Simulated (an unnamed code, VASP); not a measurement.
# Two plane-wave programs on TlCuS3

```
Tl Cu S
1.0
     4.72467    0.00000    0.00000
     0.00000    4.72467    0.00000
     0.00000    0.00000    4.72467
Tl Cu S
1 1 3
Cartesian
  2.3623 2.3623 2.3623
  0.0000 0.0000 0.0000
  2.3623 0.0000 0.0000
  0.0000 2.3623 0.0000
  0.0000 0.0000 2.3623
```

Alike in both runs: task relaxation of cell and atoms; functional PBE; k mesh 8 × 8 × 8; occupations gaussian, width 0.1 eV; no spin polarisation.

```csv
,VASP,unnamed code
version,VASP 6.6.1,unnamed code
potentials or method,"VASP PAW PBE potentials, release 64 (Tl_d, Cu, S)","scalar-relativistic, plane waves, PAW"
plane-wave cutoff (eV),600,420
valence electrons in the cell,42,50
```

The unnamed code gave:

```
gap on the k mesh at the Fermi level, each at its own relaxed structure (eV) : none
relaxed volume (Å³/atom)                                                     : 20.73
relaxed cell length with the largest relative difference (Å)                 : 4.697
```

Question: Which values does VASP return?

Answer: gap on the k mesh at the Fermi level, each at its own relaxed structure (eV): none; relaxed volume (Å³/atom): 20.77; relaxed cell length with the largest relative difference (Å): 4.700.

A gap of «none» marks a metal or a gap that the smearing closes. The two sets of potentials don't hold the same shells in valence.

Caveats: the run has no spin polarisation. With open d or f shells a metallic result of PBE can be an artefact of self-interaction; +U or a hybrid may open a gap. The runs have no spin-orbit coupling, so splittings on Tl are missing.

How long it took:

- unnamed code: 8.8 s of wall time on 1 thread of an AMD EPYC 9R45 (Zen 5), started by `dft run input.yaml --threads 1 --pin off --max-ram 2048MiB --backend cpu --events-out ev --progress --plain --runs-dir out`.

Each run was timed once on a shared host, so it is rough. The unnamed code's time covers its whole relaxation, of 4 steps. The unnamed code was a development build. These times show the scale of the cost.
